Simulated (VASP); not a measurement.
Data:

```
PbO2
1.0
    4.99046     0.00000     0.00000
    0.00000     4.99046     0.00000
    0.00000     0.00000     3.41488
Pb O
2 4
Direct
  0.00000   0.00000   0.00000
  0.50000   0.50000   0.50000
  0.30727   0.30727   0.00000
  0.80727   0.19273   0.50000
  0.19273   0.80727   0.50000
  0.69273   0.69273   0.00000
```

These are r2SCAN meta-GGA, VASP's PBE PAW potentials (set 64) (plane waves; VASP) values and carry that method's errors. Numerical set-up: 520 eV cut-off, 5×5×7 Γ-centred mesh, tetrahedra with Blöchl corrections, potentials Pb_d O.

The path is coarsely sampled, so an indirect gap can come out somewhat too large. Unless said otherwise, spin-orbit coupling is left out, though it shifts the bands of the heavy elements here.

Tabulate the total density of states (states/eV per cell) against energy (eV; zero at the valence-band maximum or, without a gap, the Fermi level).

(E (eV), DOS (states/eV)): (-10.00, 0.00); (-9.40, 0.00); (-8.92, 0.00); (-8.32, 0.00); (-7.72, 1.28); (-7.24, 2.37); (-6.64, 1.17); (-6.04, 0.82); (-5.56, 0.87); (-4.96, 0.30); (-4.36, 1.02); (-3.88, 2.39); (-3.28, 4.87); (-2.68, 2.76); (-2.20, 3.47); (-1.60, 4.63); (-1.00, 5.84); (-0.52, 16.8); (0.08, 0.00); (0.68, 0.09); (1.16, 0.17); (1.76, 0.26); (2.36, 0.58); (2.84, 0.77); (3.44, 1.89)
Within 2 eV below the valence-band maximum the largest weight inside VASP's projection spheres is O p.

The compound is PbO2 in the rutile structure. It was relaxed first.
